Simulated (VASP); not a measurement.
# CsGa7 (P1) in VASP: single point with PBEsol

Aim: the single point of CsGa7 with PBEsol.

Program: VASP 6.6.1. These are calculated values, not measurements. Logs are shortened: lines on timing, memory, paths and dates and some standing lists are left out, and cuts for length are marked.

**1. The cell of the first run**

The typed cell holds 16 atoms: a = 6.490 Å, b = 6.556 Å, c = 10.298 Å, α = 71.50°, β = 108.68°, γ = 120.18°.

**2. Single point, PBEsol**

INCAR reads:

```
PREC = Accurate
ENCUT = 520
EDIFF = 1E-7
ISMEAR = -1
SIGMA = 0.1
LREAL = Auto
LASPH = True
NELM = 100
ALGO = Normal
ISIF = 2
LWAVE = False
LCHARG = False
GGA = PS
NBANDS = 114
```

KPOINTS reads:

```
Automatic mesh
0
Gamma
  3 3 2
  0 0 0.5
```

POSCAR reads:

```
CsGa7
1.0
    6.4896169600     -0.0291786200     -0.0127031900
   -3.2700785800      5.6818229400     -0.0015306200
   -3.2718106500      1.8903547100      9.5796013800
Ga Cs
14 2
Direct
    0.4664620000      0.5472020000      0.3809800000
    0.5294130000      0.4527010000      0.6187200000
    0.2226520000      0.7864290000      0.2287400000
    0.2152580000      0.1968480000      0.2340390000
    0.7961530000      0.7738130000      0.2345410000
    0.7711430000      0.2044740000      0.7683720000
    0.2132240000      0.2191600000      0.7674840000
    0.7832360000      0.7976300000      0.7698060000
    0.8110070000      0.1891900000      0.0503360000
    0.7987060000      0.5690880000      0.0538560000
    0.4239210000      0.1969140000      0.0457870000
    0.1924690000      0.8204480000      0.9559490000
    0.5578750000      0.7994640000      0.9463350000
    0.1864360000      0.4104720000      0.9539410000
    0.8068360000      0.1954810000      0.4145840000
    0.1992560000      0.8050300000      0.5975830000
```

Potentials or basis: VASP PAW PBE potentials, release 64 (Ga_d, Cs_sv).

Launch:

```bash
$ cat potpaw_PBE.64/Ga_d/POTCAR potpaw_PBE.64/Cs_sv/POTCAR > POTCAR
$ mpirun -np 1 vasp_std > vasp.out
```

OUTCAR:

```text
PREC = Accurate
   ENCUT = 520
   EDIFF = 1E-7
   ISMEAR = -1
   LREAL = Auto
   LASPH = True
   NELM = 100
   ISIF = 2
   GGA = PS

 ion  position               nearest neighbor table
   1  0.466  0.547  0.381-   2 2.28   5 2.55   3 2.60   4 2.66
   2  0.529  0.453  0.619-   1 2.28   7 2.50   6 2.63   8 2.66
   3  0.223  0.786  0.229-   1 2.60  12 2.70  11 2.71  10 2.71   4 2.73   5 2.75
   4  0.215  0.197  0.234-   1 2.66   9 2.69  11 2.70   3 2.73   5 2.74  14 2.77
   5  0.796  0.774  0.235-   1 2.55  10 2.63   4 2.74   3 2.75   9 2.76  13 2.87
   6  0.771  0.204  0.768-   2 2.63  13 2.68   8 2.70  14 2.72   9 2.81   7 2.82
   7  0.213  0.219  0.767-   2 2.50  12 2.69  14 2.69  11 2.74   8 2.77   6 2.82
   8  0.783  0.798  0.770-   2 2.66  13 2.68  12 2.70   6 2.70   7 2.77  10 2.83
   9  0.811  0.189  0.050-  14 2.47  11 2.52  10 2.54  13 2.60   4 2.69   5 2.76   6 2.81
  10  0.799  0.569  0.054-  11 2.43  13 2.48   9 2.54  12 2.57   5 2.63   3 2.71   8 2.83
  11  0.424  0.197  0.046-  14 2.37  10 2.43  12 2.46   9 2.52   4 2.70   3 2.71   7 2.74
  12  0.192  0.820  0.956-  11 2.46  13 2.48  10 2.57  14 2.67   7 2.69   8 2.70   3 2.70
  13  0.558  0.799  0.946-  14 2.48  12 2.48  10 2.48   9 2.60   6 2.68   8 2.68   5 2.87
  14  0.186  0.410  0.954-  11 2.37   9 2.47  13 2.48  12 2.67   7 2.69   6 2.72   4 2.77
  15  0.807  0.195  0.415-
  16  0.199  0.805  0.598-

  LATTYP: Found a triclinic cell.
 ALAT       =    11.3345909012
 B/A-ratio  =     0.5739272013
 C/A-ratio  =     0.9085382964
 COS(alpha) =     0.0002303115
 COS(beta)  =     0.1836876948
 COS(gamma) =     0.8667251912

  Lattice vectors:

 A1 = (   0.0505402000, -11.3344672600,   0.0157644300)
 A2 = (  -3.2195383800,  -5.6526443200,   0.0142338100)
 A3 = (   3.2718106500,  -1.8903547100,  -9.5796013800)

Analysis of symmetry for initial positions (statically):
=====================================================================
 Subroutine PRICEL returns:
 Original cell was already a primitive cell.

 Routine SETGRP: Setting up the symmetry group for a
 triclinic supercell.

 Subroutine GETGRP returns: Found  1 space group operations
 (whereof  1 operations were pure point group operations)
 out of a pool of  2 trial point group operations.

The static configuration has the point symmetry C_1 .

Analysis of symmetry for dynamics (positions and initial velocities):
=====================================================================
 Subroutine PRICEL returns:
 Original cell was already a primitive cell.

 Routine SETGRP: Setting up the symmetry group for a
 triclinic supercell.

 Subroutine GETGRP returns: Found  1 space group operations
 (whereof  1 operations were pure point group operations)
 out of a pool of  2 trial point group operations.

The dynamic configuration has the point symmetry C_1 .

 Subroutine INISYM returns: Found  1 space group operations
 (whereof  1 operations are pure point group operations),
 and found     1 'primitive' translations

----------------------------------------------------------------------------------------

                                     Primitive cell

  volume of cell :     352.1742

  direct lattice vectors                    reciprocal lattice vectors
     6.489616960 -0.029178620 -0.012703190     0.154561270  0.088964657  0.035233246
    -3.270078580  5.681822940 -0.001530620     0.000725510  0.176408097 -0.034563040
    -3.271810650  1.890354710  9.579601380     0.000205074  0.000146159  0.104429676

  length of vectors
     6.489694989  6.555648571 10.297909907     0.181783602  0.179763586  0.104429980

  position of ions in fractional coordinates (direct lattice)
     0.466462000  0.547202000  0.380980000
     0.529413000  0.452701000  0.618720000
     0.222652000  0.786429000  0.228740000
     0.215258000  0.196848000  0.234039000
     0.796153000  0.773813000  0.234541000
     0.771143000  0.204474000  0.768372000
[... 8 lines left out ...]
     0.806836000  0.195481000  0.414584000
     0.199256000  0.805030000  0.597583000

  ion indices of the primitive-cell ions
   primitive index   ion index
                 1           1
                 2           2
                 3           3
                 4           4
                 5           5
                 6           6
[... 8 lines left out ...]
                15          15
                16          16

----------------------------------------------------------------------------------------

 KPOINTS: Automatic mesh

Automatic generation of k-mesh.
 Grid dimensions read from file:
 generate k-points for:    3    3    2

 Generating k-lattice:

  Cartesian coordinates                     Fractional coordinates (reciprocal lattice)
     0.051520423  0.029654886  0.011744415     0.333333333  0.000000000  0.000000000
     0.000241837  0.058802699 -0.011521013    -0.000000000  0.333333333 -0.000000000
     0.000102537  0.000073080  0.052214838     0.000000000 -0.000000000  0.500000000

  Length of vectors
     0.060594534  0.059921195  0.052214990

  Shift w.r.t. Gamma in fractional coordinates (k-lattice)
     0.000000000  0.000000000  0.500000000

 Subroutine IBZKPT returns following result:
 ===========================================

 Found      9 irreducible k-points:

 Following reciprocal coordinates:
            Coordinates               Weight
  0.000000  0.000000  0.250000      2.000000
  0.333333  0.000000  0.250000      2.000000
 -0.333333 -0.000000  0.250000      2.000000
  0.000000  0.333333  0.250000      2.000000
  0.333333  0.333333  0.250000      2.000000
 -0.333333  0.333333  0.250000      2.000000
 -0.000000 -0.333333  0.250000      2.000000
  0.333333 -0.333333  0.250000      2.000000
 -0.333333 -0.333333  0.250000      2.000000
   k-points           NKPTS =      9   k-points in BZ     NKDIM =      9   number of bands    NBANDS=    114
   number of dos      NEDOS =    301   number of ions     NIONS =     16
   total plane-waves  NPLWV = 192000
   dimension x,y,z NGX =    48 NGY =   50 NGZ =   80
   dimension x,y,z NGXF=    96 NGYF=  100 NGZF=  160
   ions per type =              14   2
   NGX,Y,Z   is equivalent  to a cutoff of  12.30, 12.68, 12.91 a.u.
   NGXF,Y,Z  is equivalent  to a cutoff of  24.59, 25.36, 25.83 a.u.
 SYSTEM =  unknown system
   PREC   = accura    normal or accurate (medium, high low for compatibility)
   ISTART =      0    job   : 0-new  1-cont  2-samecut
   ICHARG =      2    charge: 1-file 2-atom 10-const
   ISPIN  =      1    spin polarized calculation?
   LNONCOLLINEAR =      F non collinear calculations
   LSORBIT =      F    spin-orbit coupling
   LASPH  =      T    aspherical Exc in radial PAW
   ENCUT  =  520.0 eV  38.22 Ry    6.18 a.u.  12.07 12.19 19.15*2*pi/ulx,y,z
   NELM   =    100;   NELMIN=  2; NELMDL= -5     # of ELM steps
   EDIFF  = 0.1E-06   stopping-criterion for ELM
   LREAL  =      T    real-space projection
   EDIFFG = 0.1E-05   stopping-criterion for IOM
   NSW    =      0    number of steps for IOM
   IBRION =     -1    ionic relax: 0-MD 1-quasi-New 2-CG
   NFREE  =      0    steps in history (QN), initial steepest desc. (CG)
   ISIF   =      2    stress and relaxation
   ISYM   =      2    0-nonsym 1-usesym 2-fastsym
   POTIM  = 0.5000    time-step for ionic-motion
   TEBEG  =    0.0;   TEEND  =   0.0 temperature during run
   PSTRESS=    0.0 pullay stress
   NELECT =     200.0000    total number of electrons
   NUPDOWN=      -1.0000    fix difference up-down
   EMIN   =  10.00;   EMAX   =-10.00  energy-range for DOS
   EFERMI =   0.00;   METHOD = LEGACY
   ISMEAR =    -1;   SIGMA  =   0.10  broadening in eV -4-tet -1-fermi 0-gaus
   EFERMI_NEDOS =   21; number of points for ismear=-14 and -15
   IALGO  =     38    algorithm
   IMIX   =      4    mixing-type and parameters
     AMIX     =   0.40;   BMIX     =  1.00
     AMIX_MAG =   1.60;   BMIX_MAG =  1.00
  volume/ion in A,a.u.               =      22.01       148.54
  Fermi-wavevector in a.u.,A,eV,Ry     =   1.355706  2.561914 25.006690  1.837940
  Thomas-Fermi vector in A             =   2.482771
   LORBIT       =      0    0 simple, 1 ext, 2 COOP (PROOUT), +10 PAW based schemes
   GGA     = PS    functional components
   LHFCALC =     F    Hartree Fock is set to
   AEXX    =    0.0000 exact exchange contribution
   IVDW    =     0    specifies the selected vdW correction
   LEPSILON=     F    determine dielectric tensor
   LRPA    =     F    only Hartree local field effects (RPA)
 non-spin polarized calculation
  energy-cutoff  :      520.00
  volume of cell :      352.17
 maximum number of plane-waves:      9503
   NGX = 25   NGY = 25   NGZ = 39

 number of electron     200.0000008 magnetization

 Free energy of the ion-electron system (eV)
  ---------------------------------------------------
  ext. energy  EPLUGINS =         0.00000000
  ---------------------------------------------------
  free energy    TOTEN  =       -50.34403812 eV

  energy without entropy =      -50.28473044  energy(sigma->0) =      -50.31438428

 E-fermi :   4.7328     XC(G=0): -10.4016

 val. band max:        4.2512460618   @ k =  -0.3333  -0.0000   0.2500
 cond. band min:       4.7629862195   @ k =   0.3333  -0.3333   0.2500
 fundamental gap:      0.5117401577
 Fermi energy:         4.7327917995

 k-point     1 :       0.0000    0.0000    0.2500
  band No.  band energies     occupation
      1     -17.6835      2.00000
      2     -17.5773      2.00000
      3     -10.8734      2.00000
      4     -10.8474      2.00000
      5     -10.7486      2.00000
      6     -10.7268      2.00000
[... 104 lines left out ...]
    111       8.4860      0.00000
    112       8.5687      0.00000

 k-point     2 :       0.3333    0.0000    0.2500
  band No.  band energies     occupation
      1     -17.6607      2.00000
      2     -17.5991      2.00000
      3     -10.8967      2.00000
      4     -10.8201      2.00000
      5     -10.7955      2.00000
      6     -10.7272      2.00000
[... 797 lines left out ...]
 k-point     9 :      -0.3333   -0.3333    0.2500
  band No.  band energies     occupation
      1     -17.6353      2.00000
      2     -17.6241      2.00000
      3     -10.9087      2.00000
      4     -10.7900      2.00000
      5     -10.7734      2.00000
      6     -10.7544      2.00000
[... 104 lines left out ...]
    111       7.3695      0.00000
    112       7.5312      0.00000
 [bands above 112 left out]

------------------------ aborting loop because EDIFF is reached ----------------------------------------

  FORCE on cell =-STRESS in cart. coord.  units (eV):
  Direction    XX          YY          ZZ          XY          YZ          ZX
  --------------------------------------------------------------------------------------
  -------------------------------------------------------------------------------------
  Total        6.3446136      4.4661935      0.7834928     -0.4406338     -0.2685899      0.2523114
  in kB       28.8641132     20.3184499      3.5644133     -2.0046142     -1.2219199      1.1478628
  external PRESSURE =      17.5823255 kB  Pullay stress =       0.0000000 kB

 VOLUME and BASIS-vectors are now :
 -----------------------------------------------------------------------------
  energy-cutoff  :      520.00
  volume of cell :      352.17
      direct lattice vectors                 reciprocal lattice vectors
     6.489616960 -0.029178620 -0.012703190     0.154561270  0.088964657  0.035233246
    -3.270078580  5.681822940 -0.001530620     0.000725510  0.176408097 -0.034563040
    -3.271810650  1.890354710  9.579601380     0.000205074  0.000146159  0.104429676

 POSITION                                       TOTAL-FORCE (eV/Angst)
 -----------------------------------------------------------------------------------
     -0.00873      3.81568      3.64287        -0.082570     -0.152496     -2.042657
     -0.06901      3.72632      5.91967         0.323306      0.216695      1.979531
     -1.87515      4.89425      2.18721         0.032011     -0.103789      0.021154
     -0.01250      1.55459      2.23896        -0.017485      0.229980     -0.018799
      1.86892      4.81680      2.23551        -0.105942      0.176885     -0.315549
      1.82181      2.59178      7.35059        -0.001842      0.285415      0.194748
[... 8 lines left out ...]
      3.24038      1.87086      3.96100         0.004928      0.004135      0.123370
     -3.29459      5.69787      5.72084        -0.054174     -0.163197     -0.381874
 -----------------------------------------------------------------------------------
    total drift:                               -0.000277      0.000297      0.000321

  FREE ENERGIE OF THE ION-ELECTRON SYSTEM (eV)
  ---------------------------------------------------
  free  energy   TOTEN  =       -50.3440381166 eV

  energy  without entropy=      -50.2847304410  energy(sigma->0) =      -50.31438428
```

It took 19 min on 1 thread of Intel Xeon Platinum 8375C at 2.90GHz (Ice Lake), shared host; peak memory 0.57 GiB.

What came out:

```yaml
Free_energy: -50.3440 eV
Pressure: 1.8 GPa
Largest_force: 2.050 eV/Å
Band_gap_on_the_k_mesh: zero (band 100 reaches 5.22 eV, above the bottom of band 101 at 4.76 eV)
```

Forces on the atoms (eV/Å):
```
Ga  -0.083 -0.152 -2.043
Ga   0.323  0.217  1.980
Ga   0.032 -0.104  0.021
Ga  -0.017  0.230 -0.019
Ga  -0.106  0.177 -0.316
Ga  -0.002  0.285  0.195
Ga  -0.375 -0.123  0.339
Ga   0.070 -0.292  0.133
Ga   0.549 -0.748  0.223
Ga   0.511  1.071  0.191
Ga  -0.163 -0.755  0.679
Ga  -0.682 -0.299 -0.344
Ga   0.747  0.816 -0.083
Ga  -0.755 -0.164 -0.697
Cs   0.005  0.004  0.123
Cs  -0.054 -0.163 -0.382
```

Stress tensor (GPa, compression positive):
```
 2.89 -0.20  0.11
-0.20  2.03 -0.12
 0.11 -0.12  0.36
```

Caveat: the k points lie up to 0.38 Å⁻¹ apart; the PAW data sets were made with another functional, which shifts forces and pressure a little; spin-orbit coupling is left out, which moves the levels of the heavy elements.
